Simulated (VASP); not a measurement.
# A VASP study of MnF2 (LDA + U): structure first, properties next, part 2 of 3

What structure and properties does LDA + U give MnF2, and how near are they to the measured ones? The start is a cell from a database of measured crystal structures.

VASP 6.6.1, plane waves and PAW; the level of theory is named at each step.

Still holding for the runs below: The magnetic order is the lowest of the few collinear ones that converged above; longer or canted patterns were not tried.

So far, gap on the k-mesh (eV): step 2 (magnetic order: ferromagnetic) 2.42; step 3 (magnetic order: antiferromagnetic within the cell) 3.45; step 6 (magnetic order: antiferromagnetic, q = (1/2, 1/2, 0)) 3.13; step 8 (relaxing cell and atoms (LDA + U)) 3.46; step 9 (second relaxation) 3.46. The relaxed cell has a = 4.802, c = 3.256 Å (conventional setting).

### Step 10. Density, ELF and potential (LDA + U)

A single point on the relaxed cell gives a clean self-consistent state, with density, ELF and potential written out.

Input file INCAR:

```
SYSTEM = MnF2
PREC = Accurate
ENCUT = 520
EDIFF = 1E-06
NELM = 100
ISMEAR = 0
SIGMA = 0.05
LREAL = .FALSE.
ALGO = Normal
GGA = CA
NBANDS = 36
ISPIN = 2
MAGMOM = 4.66 -4.66 -0.02 0.02 -0.02 0.02
LDAU = .TRUE.
LDAUTYPE = 2
LDAUL = 2 -1
LDAUU = 5 0
LDAUJ = 0 0
LDAUPRINT = 1
LASPH = .TRUE.
LMAXMIX = 4
LORBIT = 11
LWAVE = .FALSE.
LCHARG = .TRUE.
ISIF = 2
LELF = .TRUE.
LVHAR = .TRUE.
```

Input file POSCAR:

```
MnF2
1.0
    4.8023731950      0.0000000000      0.0000000000
    0.0000000000      4.8023731950      0.0000000000
    0.0000000000      0.0000000000      3.2560256651
Mn F
2 4
Direct
    0.0000000000      0.0000000000      0.0000000000
    0.5000000000      0.5000000000      0.5000000000
    0.3044539240      0.3044539240      0.0000000000
    0.1955460760      0.8044539240      0.5000000000
    0.6955460760      0.6955460760      0.0000000000
    0.8044539240      0.1955460760      0.5000000000
```

Input file KPOINTS:

```
Automatic mesh
0
Gamma
5 5 7
0 0 0
```

PAW data sets: Mn_pv and F (LDA family, release 64).

Run with:

```console
mpirun -np 8 vasp_std
```

Run time: 19 s. Hardware: 8 MPI ranks of Intel Xeon 6975P-C (Granite Rapids), shared host; peak memory 0.97 GiB.

With spin, VASP writes an ELF for each channel.

This step gave:

```yaml
bands: 40
fermi_energy: 1.854 eV
pressure: -0.007041 GPa
gap_on_the_k_mesh: 3.461 eV
```

Valence electrons inside each PAW sphere by angular momentum. Sphere charges, by row:

```csv
atom,s (e),p (e),d (e),tot (e)
Mn1,0.181,6.168,4.981,11.33
Mn2,0.181,6.168,4.981,11.33
F3,1.725,4.361,0,6.086
F4,1.725,4.361,0,6.086
F5,1.725,4.361,0,6.086
F6,1.725,4.361,0,6.086
```

Spin density in the ab plane at fractional z = 0.000, with atoms of Mn and F within 0.2 Å of it.

Ten even steps from '0' (-0.1 e/Å³) to '9' (6.8 e/Å³), each cell a mean:
```
73000000000015
21000000000001
00000000000000
00000000000000
00000000000000
00000000000000
00000000000000
00000000000000
00000000000000
00000000000000
00000000000000
10000000000000
42000000000013
94100000000027
```
Columns run along a (4.8 Å), rows up along b (4.8 Å). Atoms in or near the plane, at fractional coordinates: Mn at (0.00, 0.00), F at (0.30, 0.30), F at (0.70, 0.70).

Valence density in the ab plane at fractional z = 0.000, with atoms of Mn and F within 0.2 Å of it. It is the smooth field of the valence electrons, not physical close to the nuclei.

Values in e/Å³, 14 rows by 14 columns, each cell a mean:
```
12  6  1  0  0  0  0  0  0  0  0  0  3  9
 4  2  0  0  0  0  0  0  0  1  1  0  1  3
 0  0  0  0  0  0  0  0  1  3  3  1  0  0
 0  0  0  0  0  0  0  1  3 10  9  3  1  0
 0  0  0  0  0  0  0  1  3 10 10  3  1  0
 0  0  0  0  0  0  0  0  1  3  3  1  0  0
 0  0  0  0  0  0  0  0  0  1  1  0  0  0
 0  0  0  1  2  1  0  0  0  0  0  0  0  0
 0  0  1  4  7  4  1  0  0  0  0  0  0  0
 0  0  1  7 13  7  2  0  0  0  0  0  0  0
 0  0  1  4  7  4  1  0  0  0  0  0  0  0
 2  1  1  1  1  1  0  0  0  0  0  0  0  1
 8  4  1  0  0  0  0  0  0  0  0  0  2  6
16  8  2  0  0  0  0  0  0  0  0  0  4 12
```
Columns run along a (4.8 Å), rows up along b (4.8 Å). Atoms in or near the plane, at fractional coordinates: Mn at (0.00, 0.00), F at (0.30, 0.30), F at (0.70, 0.70).

ELF of up spins in the ab plane at fractional z = 0.000, with atoms of Mn and F within 0.2 Å of it. It is the smooth field of the valence electrons, not physical close to the nuclei.

Values, 14 rows by 14 columns, each cell a mean:
```
0.08 0.23 0.21 0.07 0.03 0.01 0.01 0.05 0.16 0.21 0.12 0.11 0.25 0.16
0.26 0.23 0.13 0.05 0.02 0.01 0.05 0.26 0.53 0.65 0.54 0.23 0.16 0.25
0.13 0.10 0.06 0.03 0.02 0.01 0.13 0.50 0.77 0.81 0.79 0.64 0.23 0.11
0.05 0.04 0.03 0.02 0.01 0.02 0.19 0.62 0.81 0.68 0.67 0.79 0.54 0.12
0.03 0.02 0.01 0.01 0.01 0.03 0.16 0.57 0.79 0.66 0.68 0.81 0.65 0.21
0.01 0.01 0.03 0.06 0.08 0.05 0.07 0.31 0.69 0.79 0.81 0.77 0.53 0.16
0.01 0.06 0.22 0.39 0.43 0.29 0.11 0.10 0.31 0.57 0.62 0.50 0.26 0.05
0.03 0.23 0.56 0.74 0.77 0.68 0.39 0.11 0.07 0.16 0.19 0.13 0.05 0.01
0.06 0.38 0.74 0.81 0.73 0.78 0.68 0.29 0.05 0.03 0.02 0.01 0.01 0.01
0.06 0.35 0.75 0.75 0.55 0.73 0.77 0.43 0.08 0.01 0.01 0.02 0.02 0.03
0.08 0.16 0.57 0.79 0.75 0.81 0.74 0.39 0.06 0.01 0.02 0.03 0.05 0.07
0.22 0.16 0.22 0.57 0.75 0.74 0.56 0.22 0.03 0.01 0.03 0.06 0.13 0.21
0.18 0.26 0.16 0.16 0.35 0.38 0.23 0.06 0.01 0.02 0.04 0.10 0.23 0.23
0.01 0.18 0.22 0.08 0.06 0.06 0.03 0.01 0.01 0.03 0.05 0.13 0.26 0.08
```
Columns run along a (4.8 Å), rows up along b (4.8 Å). Atoms in or near the plane, at fractional coordinates: Mn at (0.00, 0.00), F at (0.30, 0.30), F at (0.70, 0.70).

In this run the pressure is -0.01 GPa, small enough to go on.

### Step 11. Band structure (LDA + U)

Levels along the symmetry lines show where the bands peak and cross; KPOINTS_OPT computes them in the converged potential.

Input file INCAR:

```
SYSTEM = MnF2
PREC = Accurate
ENCUT = 520
EDIFF = 1E-06
NELM = 100
ISMEAR = 0
SIGMA = 0.05
LREAL = .FALSE.
ALGO = Normal
GGA = CA
NBANDS = 46
ISPIN = 2
MAGMOM = 4.654 -4.654 -0.019 0.019 -0.019 0.019
LDAU = .TRUE.
LDAUTYPE = 2
LDAUL = 2 -1
LDAUU = 5 0
LDAUJ = 0 0
LDAUPRINT = 1
LASPH = .TRUE.
LMAXMIX = 4
LORBIT = 11
LWAVE = .FALSE.
LCHARG = .FALSE.
KPAR = 8
```

POSCAR is that of step 10.

KPOINTS is that of step 10.

Input file KPOINTS_OPT:

```
Line mode
16
Line-mode
Reciprocal
  0.00000000   0.00000000   0.00000000 GAMMA
  0.00000000   0.50000000   0.00000000 X

  0.00000000   0.50000000   0.00000000 X
  0.50000000   0.50000000   0.00000000 M

  0.50000000   0.50000000   0.00000000 M
  0.00000000   0.00000000   0.00000000 GAMMA

  0.00000000   0.00000000   0.00000000 GAMMA
  0.00000000   0.00000000   0.50000000 Z

  0.00000000   0.00000000   0.50000000 Z
  0.00000000   0.50000000   0.50000000 R

  0.00000000   0.50000000   0.50000000 R
  0.50000000   0.50000000   0.50000000 A

  0.50000000   0.50000000   0.50000000 A
  0.00000000   0.00000000   0.50000000 Z

  0.00000000   0.50000000   0.00000000 X
  0.00000000   0.50000000   0.50000000 R

  0.50000000   0.50000000   0.00000000 M
  0.50000000   0.50000000   0.50000000 A
```

Run with:

```console
mpirun -np 8 vasp_std
```

Wall time 56 s (8 MPI ranks); peak memory 2.8 GiB; 7.3 min of CPU time.

Numbers from this step:

```yaml
scf_cycles: 15
bands: 46
fermi_energy: 1.864 eV
pressure: -0.007208 GPa
least_gap_on_mesh_and_path: 3.456 eV
least_direct_gap_on_mesh_and_path: 3.501 eV
valence_top_at_k: 0, 0.5, 0
```

Spin up. Electronic bands along the path, in eV, zero at the valence-band top; v1 is the highest filled band, c1 the lowest empty one:

```
          point     v4     v3     v2     v1    c1    c2    c3    c4
              Γ  -1.85  -1.54  -0.48  -0.05  3.46  5.58  6.29  6.35
0.47 of the way  -1.82  -1.49  -0.31  -0.03  4.08  5.62  6.28  6.33
              X  -1.78  -1.46  -0.13   0.00  5.44  5.69  6.15  6.26
0.47 of the way  -1.80  -1.35  -0.40  -0.02  5.50  5.86  6.29  6.32
              M  -1.83  -1.27  -0.78  -0.05  5.57  6.04  6.32  6.34
0.47 of the way  -1.78  -1.40  -0.26  -0.05  4.96  5.62  6.29  6.35
              Γ  -1.85  -1.54  -0.48  -0.05  3.46  5.58  6.29  6.35
0.53 of the way  -1.63  -1.45  -0.53  -0.50  5.09  6.05  6.11  6.12
              Z  -1.65  -1.24  -0.73  -0.47  5.96  5.98  6.05  6.95
0.47 of the way  -1.71  -1.32  -0.78  -0.28  5.96  5.97  6.18  6.90
              R  -1.80  -1.44  -0.84  -0.06  5.95  5.96  6.32  6.85
0.53 of the way  -1.78  -1.46  -0.79  -0.13  5.97  5.98  6.33  6.80
              A  -1.77  -1.49  -0.75  -0.19  5.97  6.01  6.34  6.77
0.47 of the way  -1.78  -1.40  -0.74  -0.05  5.96  5.98  6.32  6.81
              Z  -1.65  -1.24  -0.73  -0.47  5.96  5.98  6.05  6.95
      jump to X  -1.78  -1.46  -0.13   0.00  5.44  5.69  6.15  6.26
0.47 of the way  -1.62  -1.58  -0.51  -0.12  5.93  6.13  6.13  6.20
              R  -1.80  -1.44  -0.84  -0.06  5.95  5.96  6.32  6.85
      jump to M  -1.83  -1.27  -0.78  -0.05  5.57  6.04  6.32  6.34
0.47 of the way  -1.69  -1.47  -0.51  -0.40  5.99  6.16  6.18  6.55
              A  -1.77  -1.49  -0.75  -0.19  5.97  6.01  6.34  6.77
```

Of the projections kept (Mn, F), the largest for each band there; the rest of the weight can lie on other orbitals:

| point | v4 | v3 | v2 | v1 | c1 | c2 | c3 | c4 |
| --- | --- | --- | --- | --- | --- | --- | --- | --- |
| Γ | Mn 0.90 | Mn 0.85 | Mn 0.76 | Mn 0.66 | Mn 0.62 | Mn 0.97 | Mn 0.92 | Mn 0.98 |
| X | Mn 0.87 | Mn 0.79 | Mn 0.67 | Mn 0.65 | Mn 0.91 | F 0.53 | Mn 0.70 | Mn 0.95 |
| M | Mn 0.90 | Mn 0.68 | Mn 0.82 | Mn 0.67 | Mn 0.92 | Mn 0.93 | Mn 0.95 | Mn 0.98 |
| Γ | Mn 0.90 | Mn 0.85 | Mn 0.76 | Mn 0.66 | Mn 0.62 | Mn 0.97 | Mn 0.92 | Mn 0.98 |
| Z | Mn 0.76 | Mn 0.70 | Mn 0.74 | Mn 0.78 | Mn 0.91 | Mn 0.95 | Mn 0.93 | Mn 0.95 |
| R | Mn 0.81 | Mn 0.77 | Mn 0.77 | Mn 0.68 | Mn 0.97 | Mn 0.93 | Mn 0.97 | Mn 0.93 |

Spin down. The electronic bands at the labelled points (eV, zero at the valence-band top; v1 is the highest filled band, c1 the lowest empty one):

| point | v4 | v3 | v2 | v1 | c1 | c2 | c3 | c4 |
| --- | --- | --- | --- | --- | --- | --- | --- | --- |
| Γ | -1.85 | -1.54 | -0.48 | -0.05 | 3.46 | 5.58 | 6.29 | 6.35 |
| 0.47 of the way | -1.82 | -1.49 | -0.31 | -0.03 | 4.08 | 5.62 | 6.28 | 6.33 |
| X | -1.78 | -1.46 | -0.13 | 0.00 | 5.44 | 5.69 | 6.15 | 6.26 |
| 0.47 of the way | -1.80 | -1.35 | -0.40 | -0.02 | 5.50 | 5.86 | 6.29 | 6.32 |
| M | -1.83 | -1.27 | -0.78 | -0.05 | 5.57 | 6.04 | 6.32 | 6.34 |
| 0.47 of the way | -1.84 | -1.38 | -0.55 | 0.00 | 4.79 | 5.74 | 6.28 | 6.31 |
| Γ | -1.85 | -1.54 | -0.48 | -0.05 | 3.46 | 5.58 | 6.29 | 6.35 |
| 0.53 of the way | -1.63 | -1.45 | -0.53 | -0.50 | 5.09 | 6.05 | 6.11 | 6.12 |
| Z | -1.65 | -1.24 | -0.73 | -0.47 | 5.96 | 5.98 | 6.05 | 6.95 |
| 0.47 of the way | -1.71 | -1.32 | -0.78 | -0.28 | 5.96 | 5.97 | 6.18 | 6.90 |
| R | -1.80 | -1.44 | -0.84 | -0.06 | 5.95 | 5.96 | 6.32 | 6.85 |
| 0.53 of the way | -1.78 | -1.46 | -0.79 | -0.13 | 5.97 | 5.98 | 6.33 | 6.80 |
| A | -1.77 | -1.49 | -0.75 | -0.19 | 5.97 | 6.01 | 6.34 | 6.77 |
| 0.47 of the way | -1.72 | -1.40 | -0.85 | -0.31 | 5.95 | 5.99 | 6.24 | 6.87 |
| Z | -1.65 | -1.24 | -0.73 | -0.47 | 5.96 | 5.98 | 6.05 | 6.95 |
| jump to X | -1.78 | -1.46 | -0.13 | 0.00 | 5.44 | 5.69 | 6.15 | 6.26 |
| 0.47 of the way | -1.62 | -1.58 | -0.51 | -0.12 | 5.93 | 6.13 | 6.13 | 6.20 |
| R | -1.80 | -1.44 | -0.84 | -0.06 | 5.95 | 5.96 | 6.32 | 6.85 |
| jump to M | -1.83 | -1.27 | -0.78 | -0.05 | 5.57 | 6.04 | 6.32 | 6.34 |
| 0.47 of the way | -1.69 | -1.47 | -0.51 | -0.40 | 5.99 | 6.16 | 6.18 | 6.55 |
| A | -1.77 | -1.49 | -0.75 | -0.19 | 5.97 | 6.01 | 6.34 | 6.77 |

Of the projections kept (Mn, F), the largest for each band there; the rest of the weight can lie on other orbitals:

```
point       v4       v3       v2       v1       c1       c2       c3       c4
    Γ  Mn 0.90  Mn 0.85  Mn 0.76  Mn 0.66  Mn 0.62  Mn 0.97  Mn 0.92  Mn 0.98
    X  Mn 0.87  Mn 0.79  Mn 0.67  Mn 0.65  Mn 0.91   F 0.53  Mn 0.70  Mn 0.95
    M  Mn 0.90  Mn 0.68  Mn 0.82  Mn 0.67  Mn 0.92  Mn 0.93  Mn 0.95  Mn 0.98
    Γ  Mn 0.90  Mn 0.85  Mn 0.76  Mn 0.66  Mn 0.62  Mn 0.97  Mn 0.92  Mn 0.98
    Z  Mn 0.76  Mn 0.70  Mn 0.74  Mn 0.78  Mn 0.91  Mn 0.95  Mn 0.93  Mn 0.95
    R  Mn 0.81  Mn 0.77  Mn 0.77  Mn 0.68  Mn 0.97  Mn 0.93  Mn 0.97  Mn 0.93
```

The path finds the gap of the mesh within 0.02 eV, so the mesh comes close to both band edges.

### Step 12. Total and projected DOS (LDA + U)

Here the states are counted by energy and projected on the atoms. The mesh is finer than in the run before.

INCAR: that of step 11 with these lines changed.

```diff
@@ -5,3 +5,3 @@
 NELM = 100
-ISMEAR = 0
+ISMEAR = -5
 SIGMA = 0.05
@@ -25 +25,2 @@
 KPAR = 8
+NEDOS = 2001
```

POSCAR is that of step 11.

Input file KPOINTS:

```
Automatic mesh
0
Gamma
7 7 10
0 0 0
```

Run with:

```console
mpirun -np 8 vasp_std
```

Wall time 31 s (8 MPI ranks); peak memory 3.1 GiB; 4 min of CPU time.

Numbers from this step:

* irreducible k-points: 60
* Fermi energy: 1.475 eV
* pressure: -0.008027 GPa
* valence top at k: 0.4286, 0, 0
* gap on the k-mesh: 3.459 eV
* least direct gap on the k-mesh: 3.502 eV

The density of states has structure finer than the step of the table below, so its rows give means over 1 eV, whole bins alone (the curve runs from -12.0 to 7.92 eV). Peaks (eV: height): total up -3.1: 5.66, -1.8: 6.36, 6.0: 6.88, 6.2: 6.76; total down -4.0: 6.68, -1.8: 6.24, 6.0: 7.22, 6.2: 6.56; F p up -5.5: 2.59, -5.0: 2.54, -4.0: 4.07, -3.1: 3.88; F p down -5.5: 2.53, -5.0: 2.53, -4.0: 4.01, -3.1: 4.24; Mn d up -1.8: 5.15, 6.0: 5.63, 6.2: 5.45, 7.2: 3.86.

States under -12.0 eV and over 7.9 eV are left out. Table of density of states by energy, zero at the valence-band top; means over each step; 7 of 11 lines; values in states/eV/cell:

```csv
energy (eV),total up,total down,F p up,F p down,Mn d up,Mn d down,Mn s up
-8,0,0,0,0,0,0,0
-7,7.2e-4,7.2e-4,4.0e-4,4.0e-4,5.8e-5,5.8e-5,6.8e-5
-6,1.88,2.04,1.08,1.08,0.304,0.303,0.0830
-5,3.57,3.12,1.92,1.90,0.552,0.546,0.0425
-4,3.70,3.98,2.59,2.62,0.325,0.327,0.0198
-3,2.85,2.86,2.16,2.16,0.108,0.109,0.00353
-2,2.43,2.30,0.341,0.324,1.89,1.84,0.00510
-1,1.11,1.42,0.287,0.296,0.860,0.885,0.00301
0,1.47,1.29,0.381,0.390,0.885,0.908,0.00194
1,0,0,0,0,0,0,0
2,0,0,0,0,0,0,0
3,1.4e-4,1.4e-4,0,0,0,0,3.0e-5
4,0.0698,0.0726,0.00462,0.00463,0.00167,0.00165,0.0140
5,0.244,0.277,0.0229,0.0231,0.0517,0.0527,0.0359
6,3.40,3.25,0.149,0.150,2.50,2.55,0.0639
7,1.92,2.10,0.137,0.141,1.44,1.47,0.0462
```

The gap on this mesh is 3.46 eV. In the top eV of the valence band the largest shares in the PAW spheres are Mn d 66 % and F p 26 %; in the lowest eV of the conduction band, Mn s 20 %, F p 6 % and F s 6 %. The rest lies in smaller channels or between the spheres.

### Step 13. Zone-centre phonons (LDA + U)

Zone-centre modes test whether the atoms sit at a minimum within this cell. IBRION = 6 takes the force constants from differences of forces between displaced cells, so the forces must be tight.

INCAR: that of step 12 with these lines changed.

```diff
@@ -3,5 +3,5 @@
 ENCUT = 520
-EDIFF = 1E-06
+EDIFF = 1E-08
 NELM = 100
-ISMEAR = -5
+ISMEAR = 0
 SIGMA = 0.05
@@ -10,3 +10,3 @@
 GGA = CA
-NBANDS = 46
+NBANDS = 36
 ISPIN = 2
@@ -25,2 +25,6 @@
 KPAR = 8
-NEDOS = 2001
+IBRION = 6
+NFREE = 2
+POTIM = 0.015
+ISIF = 2
+NSW = 1
```

POSCAR is that of step 12.

Input file KPOINTS:

```
Automatic mesh
0
Gamma
5 5 7
0 0 0
```

Run with:

```console
mpirun -np 8 vasp_std
```

Wall time 2.4 min (8 MPI ranks); peak memory 3.9 GiB.

The last energy, forces, stress and levels in OUTCAR belong to the last displaced cell, not to the cell of POSCAR.

This step gave:

```
bands                     : 36
irreducible k-points      : 24
pressure of the cell      : -0.002220 GPa
largest force of the cell : 0.003584 eV/Å
```

Transverse limit, no LO-TO splitting. The modes at Γ (shares of kinetic energy by element, %):

| mode | frequency (cm⁻¹) | symmetry | Mn % | F % |
| --- | --- | --- | --- | --- |
| 1 | -1.5 | acoustic | 58 | 42 |
| 2 | -1.5 | acoustic | 58 | 42 |
| 3 | -0.5 | acoustic | 59 | 41 |
| 4 | 30.2 | Bg | 0 | 100 |
| 5 | 119.0 | Bu | 72 | 28 |
| 6 | 151.3 | Eu | 24 | 76 |
| 7 | 151.3 | Eu | 24 | 76 |
| 8 | 213.0 | A2g | 0 | 100 |
| 9 | 264.1 | Eg | 0 | 100 |
| 10 | 264.1 | Eg | 0 | 100 |
| 11 | 270.4 | Eu | 97 | 3 |
| 12 | 270.4 | Eu | 97 | 3 |
| 13 | 324.6 | A2u | 41 | 59 |
| 14 | 359.7 | Bu | 28 | 72 |
| 15 | 370.7 | A1g | 0 | 100 |
| 16 | 405.3 | Eu | 20 | 80 |
| 17 | 405.3 | Eu | 20 | 80 |
| 18 | 495.7 | Bg | 0 | 100 |

Displacements in mode 4 (30.2 cm⁻¹), the largest set to 1:
```
Mn1  0.00  0.00  0.00
Mn2  0.00  0.00  0.00
F3  -1.00  1.00  0.00
F4   1.00  1.00  0.00
F5   1.00 -1.00  0.00
F6  -1.00 -1.00  0.00
```

Displacements in mode 18 (495.7 cm⁻¹), the largest set to 1:
```
Mn1  0.00  0.00  0.00
Mn2  0.00  0.00  0.00
F3   1.00  1.00  0.00
F4   1.00 -1.00  0.00
F5  -1.00 -1.00  0.00
F6  -1.00  1.00  0.00
```

The three acoustic modes lie within 1.5 cm⁻¹ of zero, and all others are real. By the characters of their eigenvectors the optical modes sort into (cm⁻¹) Raman active: Bg 30, Eg 264, A1g 371, Bg 496; infrared active: Eu 151, Eu 270, A2u 325, Eu 405; silent: Bu 119, A2g 213, Bu 360. B labels carry no number here, since it depends on the setting of the axes. With a centre of inversion no mode is active in both.

### Step 14. Optical spectrum (LDA + U)

LOPTICS sums transitions from filled to empty bands. The mesh is finer than in the run before. NBANDS is raised for it.

INCAR: that of step 13 with these lines changed.

```diff
@@ -3,3 +3,3 @@
 ENCUT = 520
-EDIFF = 1E-08
+EDIFF = 1E-06
 NELM = 100
@@ -10,3 +10,3 @@
 GGA = CA
-NBANDS = 36
+NBANDS = 75
 ISPIN = 2
@@ -25,6 +25,4 @@
 KPAR = 8
-IBRION = 6
-NFREE = 2
-POTIM = 0.015
-ISIF = 2
-NSW = 1
+LOPTICS = .TRUE.
+NEDOS = 1500
+CSHIFT = 0.1
```

POSCAR is that of step 13.

Input file KPOINTS:

```
Automatic mesh
0
Gamma
7 7 10
0 0 0
```

Run with:

```console
mpirun -np 8 vasp_std
```

Elapsed: 60 s, on 8 MPI ranks; peak memory 7.6 GiB.

These are independent-particle spectra without excitons or local fields, and fine structure depends on the mesh and on CSHIFT.

Numbers from this step:

* bands: 75
* irreducible k-points: 60
* Fermi energy: 1.701 eV
* pressure: -0.01198 GPa
* gap on the k-mesh: 3.458 eV
* least direct gap on the k-mesh: 3.501 eV

The imaginary dielectric function has structure finer than the step of the table below, so its rows give means over 0.5 eV, whole bins alone (the curve runs from 0 to 24.9 eV). Peaks (eV: height): xx 7.76: 1.88, 9.07: 2.09, 11.13: 2.08, 12.57: 1.50, 16.62: 1.56; zz 7.83: 1.70, 9.21: 2.65, 9.75: 2.64, 10.92: 2.69, 15.18: 1.67.

Table of imaginary dielectric function by photon energy; means over each step:

```csv
photon energy (eV),xx,zz
0.5,0.00126,0.00136
1.0,0.00259,0.00281
1.5,0.00404,0.00440
2.0,0.00576,0.00628
2.5,0.00789,0.00869
3.0,0.0109,0.0123
3.5,0.0169,0.0236
4.0,0.0482,0.0572
4.5,0.0895,0.132
5.0,0.154,0.200
5.5,0.187,0.272
6.0,0.521,0.433
6.5,0.995,0.900
7.0,1.24,0.948
7.5,1.52,1.37
8.0,1.35,1.52
8.5,1.12,1.38
9.0,1.83,2.25
9.5,1.75,2.33
10.0,1.67,2.41
10.5,1.74,2.29
11.0,1.95,2.43
11.5,1.74,1.67
12.0,1.35,1.57
12.5,1.43,1.31
13.0,1.40,1.44
13.5,1.20,1.33
14.0,1.23,1.32
14.5,1.28,1.37
15.0,1.27,1.50
15.5,1.38,1.52
16.0,1.39,1.44
16.5,1.50,1.38
17.0,1.38,1.28
17.5,1.34,1.30
18.0,1.32,1.24
18.5,1.27,1.11
19.0,1.24,1.16
19.5,1.15,1.01
20.0,1.11,0.992
20.5,0.989,1.03
21.0,0.845,0.829
21.5,0.813,0.922
22.0,0.752,0.885
22.5,0.707,0.711
23.0,0.738,0.730
23.5,0.687,0.634
24.0,0.681,0.571
24.5,0.658,0.532
```

Table of real dielectric function by photon energy:

| photon energy (eV) | xx | zz |
| --- | --- | --- |
| 0 | 2.42 | 2.51 |
| 1 | 2.43 | 2.52 |
| 2 | 2.47 | 2.56 |
| 3 | 2.55 | 2.65 |
| 4 | 2.71 | 2.82 |
| 5 | 2.89 | 2.99 |
| 6 | 3.42 | 3.34 |
| 7 | 3.15 | 3.32 |
| 8 | 2.15 | 2.78 |
| 9 | 2.82 | 3.36 |
| 10 | 2.14 | 1.99 |
| 11 | 1.87 | 1.11 |
| 12 | 1.29 | 1.15 |
| 13 | 1.42 | 1.46 |
| 14 | 1.53 | 1.37 |
| 15 | 1.50 | 1.48 |
| 16 | 1.33 | 1.03 |
| 17 | 1.09 | 0.919 |
| 18 | 0.982 | 0.770 |
| 19 | 0.796 | 0.725 |
| 20 | 0.640 | 0.702 |
| 21 | 0.656 | 0.619 |
| 22 | 0.613 | 0.490 |
| 23 | 0.758 | 0.626 |
| 24 | 0.754 | 0.661 |

### Step 15. Core-level energies (LDA + U)

Core levels shift with the potential at each site, so they tell like atoms on unlike sites apart.

INCAR: that of step 14 with these lines changed.

```diff
@@ -10,3 +10,3 @@
 GGA = CA
-NBANDS = 75
+NBANDS = 36
 ISPIN = 2
@@ -25,4 +25,2 @@
 KPAR = 8
-LOPTICS = .TRUE.
-NEDOS = 1500
-CSHIFT = 0.1
+ICORELEVEL = 1
```

POSCAR is that of step 14.

Input file KPOINTS:

```
Automatic mesh
0
Gamma
5 5 7
0 0 0
```

Run with:

```console
mpirun -np 8 vasp_std
```

It took 14 s on 8 MPI ranks; peak memory 1.9 GiB.

These are scalar-relativistic Kohn-Sham levels of the ground state, with no core hole, so they are not binding energies.

Numbers from this step:

- SCF cycles: 16
- bands: 36
- irreducible k-points: 24
- Fermi energy: 1.727 eV
- pressure: 0.02086 GPa
- valence top at k: 0.4, 0, 0
- gap on the k-mesh: 3.461 eV
- least direct gap on the k-mesh: 3.502 eV

Kohn-Sham core levels. Core levels, by row:

```csv
atom,shell,level below the valence-band top (eV)
Mn1,1s,6388
Mn1,2s,730.8
Mn1,2p,619.1
Mn1,3s,75.81
Mn2,1s,6388
Mn2,2s,730.8
Mn2,2p,619.1
Mn2,3s,75.81
F3,1s,648.6
F4,1s,648.6
F5,1s,648.6
F6,1s,648.6
```

Atoms of one element give levels within 0.1 eV of each other.

(Continued in part 3 of 3.)

[Lines on the potential files, build, host, timing and source positions are cut from VASP's logs without a mark.]

[Logs are printed without paths, hosts, clocks, repeated set-up lines and the standing remarks that a program may print on its own settings, such as how far it seeks lower states.]

[Hosts, paths, dates, database ids (printed as entryN), source tags and the programs' standing remarks are cut or masked in the printed files.]

[A measured line is paired with the nearest computed mode of its activity, which favours agreement.]

[In band tables of VASP the shares of atoms and orbitals are scaled to a sum of 1 inside the atoms' spheres.]
